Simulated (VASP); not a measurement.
# BBr2 (I4/mmm) in VASP: settings compared

Aim: see how the results for BBr2 move with the level of theory and the settings. Levels: PBE, RPBE, PBE+TS. Tasks: relaxation of cell and atoms, single point.

Everything below comes from runs of VASP 6.6.1. Logs are shortened: lines on timing, memory, paths and dates and some standing lists are left out, and cuts for length are marked.

### Step 1. The structure

It takes space group I4/mmm (No. 139, tetragonal). Conventional cell: a = 4.683 Å, b = 4.683 Å, c = 5.919 Å, α = 90.00°, β = 90.00°, γ = 90.00°. B (site symmetry 4/mmm) is surrounded by 8 Br at 2.77 Å. Around Br (site symmetry -4m2) lie 4 B at 2.77 Å and 2 Br at 2.96 Å.

The cell was built by a generator and needn't be a form met in nature.

### Step 2. Relaxation of cell and atoms, PBE

INCAR reads:

```
SYSTEM = BBr2
ALGO = Fast ; EDIFF = 1E-6
EDIFFG = -0.01 ; ENCUT = 600
GGA = PE ; IBRION = 2
ISIF = 3 ; ISMEAR = 0
LASPH = .TRUE. ; LCHARG = .FALSE.
LREAL = .FALSE. ; LWAVE = .FALSE.
NELM = 80 ; NSW = 40
PREC = Accurate ; SIGMA = 0.05
```

KPOINTS reads:

```
k-points
0
G
  8 8 8
  0 0 0
```

POSCAR reads:

```
BBr2
1.0
   -2.3414526100      2.3414526100      2.9594097800
    2.3414526100     -2.3414526100      2.9594097800
    2.3414526100      2.3414526100     -2.9594097800
B Br
1 2
Direct
    0.0000000000      0.0000000000      0.0000000000
    0.7500000000      0.2500000000      0.5000000000
    0.2500000000      0.7500000000      0.5000000000
```

Potentials or basis: VASP PAW PBE potentials, release 64 (B, Br).

On the command line:

```
$ cat potpaw_PBE.64/B/POTCAR potpaw_PBE.64/Br/POTCAR > POTCAR
$ mpirun -np 1 vasp_std > vasp.out
```

OUTCAR:

```text
SYSTEM = BBr2
   EDIFF = 1E-6
   EDIFFG = -0.01
   ENCUT = 600
   GGA = PE
   IBRION = 2
   ISIF = 3
   ISMEAR = 0
   LASPH = .TRUE.
   LREAL = .FALSE.
   NELM = 80
   NSW = 40
   PREC = Accurate

 ion  position               nearest neighbor table
   1  0.000  0.000  0.000-
   2  0.750  0.250  0.500-
   3  0.250  0.750  0.500-

  LATTYP: Found a body centered tetragonal cell.
 ALAT       =     4.6829052200
 C/A-ratio  =     1.2639204259

  Lattice vectors:

 A1 = (  -2.3414526100,   2.3414526100,   2.9594097800)
 A2 = (   2.3414526100,  -2.3414526100,   2.9594097800)
 A3 = (   2.3414526100,   2.3414526100,  -2.9594097800)

Analysis of symmetry for initial positions (statically):
=====================================================================
 Subroutine PRICEL returns:
 Original cell was already a primitive cell.

 Routine SETGRP: Setting up the symmetry group for a
 body centered tetragonal supercell.

 Subroutine GETGRP returns: Found 16 space group operations
 (whereof 16 operations were pure point group operations)
 out of a pool of 16 trial point group operations.

The static configuration has the point symmetry D_4h.

Analysis of symmetry for dynamics (positions and initial velocities):
=====================================================================
 Subroutine PRICEL returns:
 Original cell was already a primitive cell.

 Routine SETGRP: Setting up the symmetry group for a
 body centered tetragonal supercell.

 Subroutine GETGRP returns: Found 16 space group operations
 (whereof 16 operations were pure point group operations)
 out of a pool of 16 trial point group operations.

The dynamic configuration has the point symmetry D_4h.

 Subroutine INISYM returns: Found 16 space group operations
 (whereof 16 operations are pure point group operations),
 and found     1 'primitive' translations

----------------------------------------------------------------------------------------

                                     Primitive cell

  volume of cell :      64.8987

  direct lattice vectors                    reciprocal lattice vectors
    -2.341452610  2.341452610  2.959409780     0.000000000  0.213542652  0.168952608
     2.341452610 -2.341452610  2.959409780     0.213542652  0.000000000  0.168952608
     2.341452610  2.341452610 -2.959409780     0.213542652  0.213542652  0.000000000

  length of vectors
     4.441047950  4.441047950  4.441047950     0.272296618  0.272296618  0.301994915

  position of ions in fractional coordinates (direct lattice)
     0.000000000  0.000000000  0.000000000
     0.750000000  0.250000000  0.500000000
     0.250000000  0.750000000  0.500000000

  ion indices of the primitive-cell ions
   primitive index   ion index
                 1           1
                 2           2
                 3           3

----------------------------------------------------------------------------------------

 KPOINTS: k-points

Automatic generation of k-mesh.
 Grid dimensions read from file:
 generate k-points for:    8    8    8

 Generating k-lattice:

  Cartesian coordinates                     Fractional coordinates (reciprocal lattice)
     0.000000000  0.026692832  0.021119076     0.125000000  0.000000000  0.000000000
     0.026692832  0.000000000  0.021119076     0.000000000  0.125000000  0.000000000
     0.026692832  0.026692832  0.000000000     0.000000000  0.000000000  0.125000000

  Length of vectors
     0.034037077  0.034037077  0.037749364

  Shift w.r.t. Gamma in fractional coordinates (k-lattice)
     0.000000000  0.000000000  0.000000000

 Subroutine IBZKPT returns following result:
 ===========================================

 Found     59 irreducible k-points:

 Following reciprocal coordinates:
            Coordinates               Weight
  0.000000  0.000000  0.000000      1.000000
  0.125000  0.000000 -0.000000      8.000000
  0.250000  0.000000 -0.000000      8.000000
  0.375000  0.000000 -0.000000      8.000000
  0.500000  0.000000 -0.000000      4.000000
  0.125000  0.125000 -0.000000      8.000000
[... 16 lines left out ...]
  0.250000  0.125000  0.125000     16.000000
  0.375000  0.125000  0.125000      8.000000
 [... further k-points ...]
   k-points           NKPTS =     59   k-points in BZ     NKDIM =     59   number of bands    NBANDS=     12
   number of dos      NEDOS =    301   number of ions     NIONS =      3
   total plane-waves  NPLWV =  46656
   dimension x,y,z NGX =    36 NGY =   36 NGZ =   36
   dimension x,y,z NGXF=    72 NGYF=   72 NGZF=   72
   ions per type =               1   2
   NGX,Y,Z   is equivalent  to a cutoff of  13.48, 13.48, 13.48 a.u.
   NGXF,Y,Z  is equivalent  to a cutoff of  26.95, 26.95, 26.95 a.u.
 SYSTEM =  BBr2
   PREC   = accura    normal or accurate (medium, high low for compatibility)
   ISTART =      0    job   : 0-new  1-cont  2-samecut
   ICHARG =      2    charge: 1-file 2-atom 10-const
   ISPIN  =      1    spin polarized calculation?
   LNONCOLLINEAR =      F non collinear calculations
   LSORBIT =      F    spin-orbit coupling
   LASPH  =      T    aspherical Exc in radial PAW
   ENCUT  =  600.0 eV  44.10 Ry    6.64 a.u.   8.87  8.87  8.87*2*pi/ulx,y,z
   NELM   =     80;   NELMIN=  2; NELMDL= -5     # of ELM steps
   EDIFF  = 0.1E-05   stopping-criterion for ELM
   LREAL  =      F    real-space projection
   EDIFFG = -.1E-01   stopping-criterion for IOM
   NSW    =     40    number of steps for IOM
   IBRION =      2    ionic relax: 0-MD 1-quasi-New 2-CG
   NFREE  =      1    steps in history (QN), initial steepest desc. (CG)
   ISIF   =      3    stress and relaxation
   ISYM   =      2    0-nonsym 1-usesym 2-fastsym
   POTIM  = 0.5000    time-step for ionic-motion
   TEBEG  =    0.0;   TEEND  =   0.0 temperature during run
   PSTRESS=    0.0 pullay stress
   NELECT =      17.0000    total number of electrons
   NUPDOWN=      -1.0000    fix difference up-down
   EMIN   =  10.00;   EMAX   =-10.00  energy-range for DOS
   EFERMI =   0.00;   METHOD = LEGACY
   ISMEAR =     0;   SIGMA  =   0.05  broadening in eV -4-tet -1-fermi 0-gaus
   EFERMI_NEDOS =   21; number of points for ismear=-14 and -15
   IALGO  =     68    algorithm
   IMIX   =      4    mixing-type and parameters
     AMIX     =   0.40;   BMIX     =  1.00
     AMIX_MAG =   1.60;   BMIX_MAG =  1.00
  volume/ion in A,a.u.               =      21.63       145.99
  Fermi-wavevector in a.u.,A,eV,Ry     =   1.047480  1.979451 14.928516  1.097215
  Thomas-Fermi vector in A             =   2.182362
   LORBIT       =      0    0 simple, 1 ext, 2 COOP (PROOUT), +10 PAW based schemes
   GGA     = PE    functional components
   LHFCALC =     F    Hartree Fock is set to
   AEXX    =    0.0000 exact exchange contribution
   IVDW    =     0    specifies the selected vdW correction
   LEPSILON=     F    determine dielectric tensor
   LRPA    =     F    only Hartree local field effects (RPA)
 conjugate gradient relaxation of ions
 non-spin polarized calculation
 RMM-DIIS sequential band-by-band and
 Gauss-broadening in eV      SIGMA  =   0.05
  energy-cutoff  :      600.00
  volume of cell :       64.90
 maximum number of plane-waves:      2188
   NGX = 17   NGY = 17   NGZ = 17

--------------------------------------- Ionic step        1  -------------------------------------------

 number of electron      17.0000000 magnetization

 Free energy of the ion-electron system (eV)
  ---------------------------------------------------
  ext. energy  EPLUGINS =         0.00000000
  ---------------------------------------------------
  free energy    TOTEN  =        -5.92632371 eV

  energy without entropy =       -5.92372575  energy(sigma->0) =       -5.92502473

------------------------ aborting loop because EDIFF is reached ----------------------------------------

  FORCE on cell =-STRESS in cart. coord.  units (eV):
  Direction    XX          YY          ZZ          XY          YZ          ZX
  --------------------------------------------------------------------------------------
  -------------------------------------------------------------------------------------
  Total        1.9005695      1.9005695      0.4206833      0.0000000     -0.0000000      0.0000000
  in kB       46.9200533     46.9200533     10.3855632      0.0000000     -0.0000000      0.0000000
  external PRESSURE =      34.7418899 kB  Pullay stress =       0.0000000 kB
[... 92 lines left out ...]
  FREE ENERGIE OF THE ION-ELECTRON SYSTEM (eV)
  ---------------------------------------------------
  free  energy   TOTEN  =        -6.0607101188 eV

  energy  without entropy=       -6.0571549034  energy(sigma->0) =       -6.05893251

[... ionic steps 4 to 7 ...]

--------------------------------------- Ionic step        8  -------------------------------------------

 number of electron      16.9999997 magnetization

------------------------ aborting loop because EDIFF is reached ----------------------------------------
[... 69 lines left out ...]
--------------------------------------- Ionic step       10  -------------------------------------------

 number of electron      16.9999997 magnetization

 Free energy of the ion-electron system (eV)
  ---------------------------------------------------
  ext. energy  EPLUGINS =         0.00000000
  ---------------------------------------------------
  free energy    TOTEN  =        -6.17295742 eV

  energy without entropy =       -6.16967609  energy(sigma->0) =       -6.17131675

 E-fermi :   1.2334     XC(G=0):  -8.5324

 val. band max:        1.2331200645   @ k =   0.1250   0.1250   0.1250
 cond. band min:       1.2350942559   @ k =  -0.3750   0.1250   0.0000
 fundamental gap:      0.0019741914
 Fermi energy:         1.2334198561

 k-point     1 :       0.0000    0.0000    0.0000
  band No.  band energies     occupation
      1     -14.4566      2.00000
      2     -12.2406      2.00000
      3      -3.7577      2.00000
      4      -2.8325      2.00000
      5      -1.3202      2.00000
      6      -1.3202      2.00000
      7      -0.9744      2.00000
      8      -0.9744      2.00000
      9       1.9365      0.00000
     10       3.1850      0.00000
     11       3.1850      0.00000
     12       3.2882      0.00000
[... 331 lines left out ...]
 k-point    24 :       0.3750    0.1250    0.1250
  band No.  band energies     occupation
      1     -13.4412      2.00000
      2     -13.4354      2.00000
      3      -4.6425      2.00000
      4      -2.3676      2.00000
      5      -1.5257      2.00000
      6      -1.4246      2.00000
      7      -0.7252      2.00000
      8      -0.3839      2.00000
      9       0.7348      2.00000
     10       3.4538      0.00000
     11       3.9952      0.00000
     12       4.0143      0.00000

 [... further k-points ...]

------------------------ aborting loop because EDIFF is reached ----------------------------------------

  FORCE on cell =-STRESS in cart. coord.  units (eV):
  Direction    XX          YY          ZZ          XY          YZ          ZX
  --------------------------------------------------------------------------------------
  -------------------------------------------------------------------------------------
  Total       -0.0058520     -0.0058520      0.0026665      0.0000000      0.0000000      0.0000000
  in kB       -0.1226186     -0.1226186      0.0558718      0.0000000      0.0000000      0.0000000
  external PRESSURE =      -0.0631218 kB  Pullay stress =       0.0000000 kB
[... 18 lines left out ...]
  FREE ENERGIE OF THE ION-ELECTRON SYSTEM (eV)
  ---------------------------------------------------
  free  energy   TOTEN  =        -6.1729574181 eV

  energy  without entropy=       -6.1696760901  energy(sigma->0) =       -6.17131675

 reached required accuracy - stopping structural energy minimisation
```

It took 2.4 min on 1 thread of Intel Xeon 6975P-C (Granite Rapids), shared host; peak memory 0.24 GiB.

What came out:

| Item | Value |
| --- | --- |
| Free energy | -6.1730 eV |
| Relaxed volume | 25.49 Å³/atom |
| Relaxed cell | a = 4.638 Å, b = 4.638 Å, c = 4.638 Å, α = 111.77°, β = 111.77°, γ = 104.96° |
| Space group after relaxing (to 0.05 Å) | I4/mmm (No. 139) |
| Energy gained by relaxing | 82.2 meV/atom |
| Ionic steps | 10 |
| Pressure after relaxing | 0.0 GPa |
| Band gap on the k mesh | none (metal or under the smearing width) |

The path:
| step | energy change (eV) | largest force (eV/Å) | pressure (GPa) | volume (Å³) |
| --- | --- | --- | --- | --- |
| 1 | 0.0000 | 0.0000 | 3.47 | 64.90 |
| 2 | -0.0900 | 0.0000 | 1.15 | 69.39 |
| 3 | -0.1344 | 0.0000 | -0.92 | 75.30 |
| 4 | -0.2239 | 0.0000 | -0.62 | 76.75 |
| 5 | -0.2447 | 0.0000 | -0.45 | 77.45 |
| 6 | -0.2452 | 0.0000 | -0.40 | 77.58 |
| 7 | -0.2452 | 0.0000 | -0.42 | 77.54 |
| 8 | -0.2466 | 0.0000 | -0.03 | 76.46 |
| 9 | -0.2466 | 0.0000 | -0.04 | 76.45 |
| 10 | -0.2466 | 0.0000 | -0.01 | 76.46 |

Final structure:
```
CELL_PARAMETERS angstrom
-2.60136 2.60136 2.82488
2.60136 -2.60136 2.82488
2.60136 2.60136 -2.82488
ATOMIC_POSITIONS crystal
B 0.00000 0.00000 0.00000
Br 0.75000 0.25000 0.50000
Br 0.25000 0.75000 0.50000
```

Caveat: the volume moved by over 15 % at a fixed basis, so the end points are rough; an odd number of electrons without spin polarisation forces a metal; a magnetic or distorted state may lie lower.

### Step 3. Relaxation of cell and atoms, RPBE

INCAR reads:

```
PREC = Accurate
ENCUT = 600
EDIFF = 1E-6
ISMEAR = 0
SIGMA = 0.05
LREAL = F
LASPH = T
NELM = 80
ALGO = Fast
ISIF = 3
LWAVE = F
LCHARG = F
GGA = RP
IBRION = 2
NSW = 60
EDIFFG = -0.01
```

KPOINTS reads:

```
Automatic mesh
0
Gamma
  8 8 8
```

POSCAR is that of step 2.

Potentials or basis: VASP PAW PBE potentials, release 64 (B, Br).

On the command line:

```
$ cat potpaw_PBE.64/B/POTCAR potpaw_PBE.64/Br/POTCAR > POTCAR
$ mpirun -np 1 vasp_std > vasp.out
```

Run time: 3 min. Hardware: 1 thread of Intel Xeon 6975P-C (Granite Rapids), shared host; peak memory 0.24 GiB.

Results (log left out):

```
Free energy                            : -5.4283 eV
Relaxed volume                         : 27.26 Å³/atom
Relaxed cell                           : a = 4.741 Å, b = 4.741 Å, c = 4.741 Å, α = 111.40°, β = 111.40°, γ = 105.69°
Space group after relaxing (to 0.05 Å) : I4/mmm (No. 139)
Energy gained by relaxing              : 134.8 meV/atom
Ionic steps                            : 11
Pressure after relaxing                : 0.0 GPa
Band gap on the k mesh                 : none (metal or under the smearing width)
```

Step by step:
| step | energy change (eV) | largest force (eV/Å) | pressure (GPa) | volume (Å³) |
| --- | --- | --- | --- | --- |
| 1 | 0.0000 | 0.0000 | 5.42 | 64.90 |
| 2 | -0.1828 | 0.0000 | 1.71 | 72.01 |
| 3 | -0.2445 | 0.0000 | -0.26 | 78.56 |
| 4 | -0.2506 | 0.0000 | -0.86 | 81.37 |
| 5 | -0.3761 | 0.0000 | -0.93 | 83.81 |
| 6 | -0.3948 | 0.0000 | -0.84 | 84.65 |
| 7 | -0.3967 | 0.0000 | -0.78 | 84.98 |
| 8 | -0.4041 | 0.0000 | -0.13 | 82.49 |
| 9 | -0.4043 | 0.0000 | -0.03 | 82.07 |
| 10 | -0.4043 | 0.0000 | 0.00 | 81.93 |
| 11 | -0.4045 | 0.0000 | 0.01 | 81.78 |

Final structure:
```cif
data_structure
_symmetry_space_group_name_H-M 'P 1'
_symmetry_Int_Tables_number 1
_cell_length_a 4.7412
_cell_length_b 4.7412
_cell_length_c 4.7412
_cell_angle_alpha 111.396
_cell_angle_beta 111.396
_cell_angle_gamma 105.687
_cell_volume 81.78
loop_
_atom_site_label
_atom_site_type_symbol
_atom_site_fract_x
_atom_site_fract_y
_atom_site_fract_z
_atom_site_occupancy
B1 B 0.00000 0.00000 0.00000 1
Br1 Br 0.75000 0.25000 0.50000 1
Br2 Br 0.25000 0.75000 0.50000 1
```

Levels at points of the mesh, in eV from the Fermi level:
```
           k point  band 5  band 6  band 7  band 8  band 9  band 10  band 11  band 12
(0.00, 0.00, 0.00)   -2.45   -2.45   -2.02   -2.02    0.75     1.96     1.96     1.97
(0.50, 0.00, 0.00)   -2.69   -2.48   -2.26   -2.24   -0.72     2.05     2.52     3.05
(0.50, 0.50, 0.00)   -2.79   -1.84   -1.39   -0.58    1.43     1.54     2.16     3.09
(0.50, 0.50, 0.50)   -4.10   -3.27   -0.77   -0.77    1.55     1.56     3.24     3.24
```

Caveat: the volume moved by over 15 % at a fixed basis, so the end points are rough; the PAW data sets were made with another functional, which shifts forces and pressure a little; an odd number of electrons without spin polarisation forces a metal; a magnetic or distorted state may lie lower.

(Continued in part 2 of 2.)
